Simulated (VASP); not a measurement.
VASP runs on ZnS (zinc blende) share one base input (LDA (Ceperley-Alder, Perdew-Zunger), plane waves, VASP's LDA PAW potentials (set 64)) and change the settings named in each case.

### KPOINTS
```
Automatic mesh
0
Gamma
7 7 7
0 0 0
```

### INCAR
```
ALGO = Normal
EDIFF = 1E-7
ENCUT = 550
ISIF = 2
ISMEAR = 0
LASPH = .TRUE.
LCHARG = .FALSE.
LMAXMIX = 4
LREAL = .FALSE.
LWAVE = .FALSE.
NELM = 100
PREC = Accurate
SIGMA = 0.05
SYSTEM = ZnS
```

**POSCAR**
```
ZnS
1
    0.0000000000     2.7050000000     2.7050000000
    2.7050000000     0.0000000000     2.7050000000
    2.7050000000     2.7050000000     0.0000000000
Zn S
1 1
Direct
  0.0000000000   0.0000000000   0.0000000000
  0.2500000000   0.2500000000   0.2500000000
```

POTCAR, in this order: Zn S (LDA.64 set). Program: vasp_std.

| change | P (GPa) | electronic steps |
|---|---|---|
| base run | -4.57 | 14 |
| LOPTICS = .TRUE., NBANDS = 10, NEDOS = 601 | -4.56 | 13 |
| LOPTICS = .TRUE., NBANDS = 11, NEDOS = 601 | -4.56 | 13 |
| LOPTICS = .TRUE., NBANDS = 13, NEDOS = 601 | -4.57 | 14 |
| LOPTICS = .TRUE., NBANDS = 17, NEDOS = 601 | -4.57 | 13 |
| LOPTICS = .TRUE., NBANDS = 25, NEDOS = 601 | -4.57 | 12 |
| LOPTICS = .TRUE., NBANDS = 41, NEDOS = 601 | -4.56 | 12 |
| LOPTICS = .TRUE., NBANDS = 73, NEDOS = 601 | -4.55 | 12 |
| LOPTICS = .TRUE., NBANDS = 137, NEDOS = 601 | -4.56 | 12 |

The compound is ZnS in the zinc blende structure. The cell was not relaxed at this level.
